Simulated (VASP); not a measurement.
Level of theory: PBEsol GGA, VASP's PBE PAW potentials (set 64) (plane waves; VASP). Each cell was relaxed at this level, without spin-orbit coupling.

Which of these comes out without a gap?
(A) TiO2, P4_2/mnm (136)
(B) RbCl, Fm-3m (225)
(C) TiS2, P-3m1 (164)
(D) SrTe, Fm-3m (225)

C, TiS2, P-3m1 (164). The others have gaps of 1.83 eV (TiO2, P4_2/mnm (136)), 4.89 eV (RbCl, Fm-3m (225)), 1.55 eV (SrTe, Fm-3m (225)).
